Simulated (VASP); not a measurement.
Level of theory: LDA (Ceperley-Alder, Perdew-Zunger), VASP's LDA PAW potentials (set 64) (plane waves; VASP 6.6.1).

A VASP calculation is set up with these files.

**KPOINTS**
```
Automatic mesh
0
Gamma
6 6 6
0 0 0
```

### INCAR
```
# general
SYSTEM =SnPbSe2
PREC   =Accurate
ENCUT  =400
LREAL  =.False.
LASPH  =.True.

# electronic loop
EDIFF  =1E-6
NELM   =100
ALGO   =Normal
LMAXMIX=4

# smearing
ISMEAR =0
SIGMA  =0.05

# ions
IBRION =2
NSW    =60
ISIF   =3
EDIFFG =-0.02

# output
LWAVE  =.False.
LCHARG =.False.
```

**POSCAR**
```
SnPbSe2
1.0
  2.1097187897   1.2180471769   6.8912661814
 -2.1097187897   1.2180471769   6.8912661814
  0.0000000000  -2.4360933976   6.8912661853
Sn Pb Se
1 1 2
Cart
  0.0000000000   0.0000004781  10.3368992740
  0.0000000000   0.0000000000   0.0000000000
 -0.0000000000   0.0000007196  15.5580125061
 -0.0000000000   0.0000002366   5.1157860420
```

POTCAR, in this order: Sn_d Pb_d Se (LDA.64 set). Program: vasp_std.

What VASP printed:

### OUTCAR
```
 ion  position               nearest neighbor table
   1  0.500  0.500  0.500-   4 2.95   4 2.95   3 2.95   3 2.95   4 2.95   3 2.95
   2  0.000  0.000  0.000-   3 3.01   3 3.01   4 3.01   4 3.01   3 3.01   4 3.01
   3  0.753  0.753  0.753-   1 2.95   1 2.95   1 2.95   2 3.01   2 3.01   2 3.01
   4  0.247  0.247  0.247-   1 2.95   1 2.95   1 2.95   2 3.01   2 3.01   2 3.01
  LATTYP: Found a trigonal (rhomboedric) cell.
 ALAT       =     7.3091792891
 COS(alpha) =     0.8333742985
 Subroutine PRICEL returns:
 Original cell was already a primitive cell.
 Subroutine GETGRP returns: Found 12 space group operations
The static configuration has the point symmetry D_3d.
The dynamic configuration has the point symmetry D_3d.
 Subroutine INISYM returns: Found 12 space group operations
 Subroutine IBZKPT returns following result:
 Found     32 irreducible k-points:

 Following reciprocal coordinates:
            Coordinates               Weight
  0.000000  0.000000  0.000000      1.000000
  0.166667  0.000000 -0.000000      6.000000
  0.333333  0.000000 -0.000000      6.000000
  0.500000  0.000000  0.000000      3.000000
  0.166667  0.166667 -0.000000      6.000000
  0.333333  0.166667  0.000000     12.000000
  0.500000  0.166667  0.000000     12.000000
 -0.333333  0.166667  0.000000     12.000000
 -0.166667  0.166667  0.000000      6.000000
  0.333333  0.333333 -0.000000      6.000000
  0.500000  0.333333  0.000000     12.000000
 -0.333333  0.333333  0.000000      6.000000
  0.500000  0.500000  0.000000      3.000000
  0.166667  0.166667  0.166667      2.000000
  0.333333  0.166667  0.166667      6.000000
  0.500000  0.166667  0.166667      6.000000
 -0.333333  0.166667  0.166667      6.000000
 -0.166667  0.166667  0.166667      6.000000
  0.333333  0.333333  0.166667      6.000000
  0.500000  0.333333  0.166667     12.000000
 -0.333333  0.333333  0.166667     12.000000
...
```

### OSZICAR
```
       N       E                     dE             d eps       ncg     rms          rms(c)
DAV:   1     0.352777074836E+03    0.35278E+03   -0.16590E+04  1536   0.164E+03
DAV:   2     0.211803396728E+02   -0.33160E+03   -0.32811E+03  1600   0.447E+02
DAV:   3    -0.179134618285E+02   -0.39094E+02   -0.38825E+02  1976   0.159E+02
DAV:   4    -0.193240057977E+02   -0.14105E+01   -0.14095E+01  1680   0.349E+01
DAV:   5    -0.193772637893E+02   -0.53258E-01   -0.53251E-01  2384   0.649E+00    0.453E+00
DAV:   6    -0.189778202339E+02    0.39944E+00   -0.12690E+00  1880   0.683E+00    0.274E+00
DAV:   7    -0.189647203360E+02    0.13100E-01   -0.25961E-01  2192   0.222E+00    0.120E+00
DAV:   8    -0.189616732181E+02    0.30471E-02   -0.35412E-02  1896   0.147E+00    0.130E-01
DAV:   9    -0.189608551835E+02    0.81803E-03   -0.61513E-03  2032   0.557E-01    0.441E-02
DAV:  10    -0.189608872400E+02   -0.32057E-04   -0.33325E-04  1888   0.113E-01    0.175E-02
DAV:  11    -0.189608894005E+02   -0.21606E-05   -0.18160E-05  2168   0.291E-02    0.790E-03
DAV:  12    -0.189608892094E+02    0.19112E-06   -0.17533E-06  1416   0.174E-02
   1 F= -.18960889E+02 E0= -.18960889E+02  d E =-.189609E+02
       N       E                     dE             d eps       ncg     rms          rms(c)
DAV:   1    -0.189614917814E+02   -0.60238E-03   -0.18197E-02  1848   0.185E+00    0.129E-01
DAV:   2    -0.189610420993E+02    0.44968E-03   -0.11361E-03  2000   0.482E-01    0.535E-02
DAV:   3    -0.189609471721E+02    0.94927E-04   -0.38053E-04  1928   0.262E-01    0.108E-02
DAV:   4    -0.189609453599E+02    0.18122E-05   -0.17889E-05  1960   0.381E-02    0.455E-03
DAV:   5    -0.189609446165E+02    0.74347E-06   -0.12383E-06  1400   0.117E-02
   2 F= -.18960945E+02 E0= -.18960945E+02  d E =-.554070E-04
```

**OUTCAR**
```
------------------------ aborting loop because EDIFF is reached ----------------------------------------
  FORCE on cell =-STRESS in cart. coord.  units (eV):
  Direction    XX          YY          ZZ          XY          YZ          ZX
  --------------------------------------------------------------------------------------
  Total        0.0027238      0.0027238      0.0311223      0.0000000      0.0000000      0.0000000
  in kB        0.0411236      0.0411237      0.4698739      0.0000000      0.0000000      0.0000000
  external PRESSURE =       0.1840404 kB  Pullay stress =       0.0000000 kB
  volume of cell :      106.12
      direct lattice vectors                 reciprocal lattice vectors
     2.108579456  1.217389382  6.890170618     0.237126468  0.136905014  0.048378089
    -2.108579456  1.217389382  6.890170618    -0.237126468  0.136905014  0.048378089
     0.000000000 -2.434777809  6.890170622     0.000000000 -0.273810028  0.048378108
 POSITION                                       TOTAL-FORCE (eV/Angst)
 -----------------------------------------------------------------------------------
      0.00000      0.00000     10.33526         0.000000      0.000000     -0.000000
      0.00000     -2.43478      6.89017        -0.000000      0.000000     -0.000000
      0.00000      0.00000     15.55656         0.000000      0.000000      0.015314
      0.00000      0.00000      5.11396        -0.000000     -0.000000     -0.015314
 -----------------------------------------------------------------------------------
    total drift:                                0.000000      0.000000     -0.000000
  FREE ENERGIE OF THE ION-ELECTRON SYSTEM (eV)
  ---------------------------------------------------
  free  energy   TOTEN  =       -18.9609446165 eV

  energy  without entropy=      -18.9609446164  energy(sigma->0) =      -18.96094462

 reached required accuracy - stopping structural energy minimisation
```
(Selected blocks of OUTCAR.)

### CONTCAR
```
SnPbSe2
   1.00000000000000
     2.1085794563922153    1.2173893820510366    6.8901706177966879
    -2.1085794563922153    1.2173893820510366    6.8901706177966879
     0.0000000000000000   -2.4347778085585596    6.8901706217208316
  Sn              Pb              Se
     1     1     2
Direct
     0.5000000000000000    0.5000000000000000    0.5000000000000000
     0.0000000000000000    0.0000000000000000    1.0000000000000000
     0.7525965866746341    0.7525965866746341    0.7525965866746341
     0.2474034133253659    0.2474034133253659    0.2474034133253659
```

OUTCAR:
```
 val. band max:        5.7571650591   @ k =   0.0000   0.0000   0.0000

 cond. band min:       6.1846075424   @ k =   0.0000   0.0000   0.0000


 Fermi energy:         5.9705591481

 k-point     1 :       0.0000    0.0000    0.0000
  band No.  band energies     occupation
      1     -15.6339      2.00000
      2     -15.6339      2.00000
      3     -15.6231      2.00000
      4     -15.6170      2.00000
      5     -15.6170      2.00000
      6     -11.1571      2.00000
      7     -11.1571      2.00000
      8     -11.1307      2.00000
      9     -11.1139      2.00000
     10     -11.1139      2.00000
     11      -8.3536      2.00000
     12      -7.2205      2.00000
     13      -3.0872      2.00000
     14       0.2536      2.00000
     15       3.5838      2.00000
     16       3.5838      2.00000
     17       3.5854      2.00000
     18       3.9454      2.00000
     19       3.9454      2.00000
     20       5.7572      2.00000
     21       6.1846      0.00000
     22       7.1293      0.00000
     23       7.1293      0.00000
     24      10.3849      0.00000

 k-point     2 :       0.1667    0.0000   -0.0000
  band No.  band energies     occupation
      1     -15.6380      2.00000
      2     -15.6315      2.00000
      3     -15.6211      2.00000
      4     -15.6179      2.00000
      5     -15.6156      2.00000
      6     -11.1764      2.00000
      7     -11.1484      2.00000
      8     -11.1255      2.00000
      9     -11.1191      2.00000
     10     -11.1121      2.00000
     11      -8.1490      2.00000
     12      -7.1031      2.00000
     13      -2.8673      2.00000
     14      -0.4794      2.00000
     15       2.2869      2.00000
     16       3.3538      2.00000
     17       3.4493      2.00000
     18       3.5522      2.00000
     19       4.3880      2.00000
     20       4.8955      2.00000
     21       7.1098      0.00000
     22       7.8149      0.00000
     23       8.1947      0.00000
     24       9.4686      0.00000
...
```

Unless said otherwise, spin-orbit coupling is left out, though it shifts the bands of the heavy elements here. The band edges printed are those on the 6×6×6 mesh only. The bands come closer between its points, so the gap of 0.43 eV read from them is too wide for this level.

The structure comes from a computed database's SnPbSe2 entry (R-3m); how it stands against other phases isn't given here. This run relaxes it. Symmetry was kept, so distortions that lower it aren't found. The start is the result of an earlier pass.
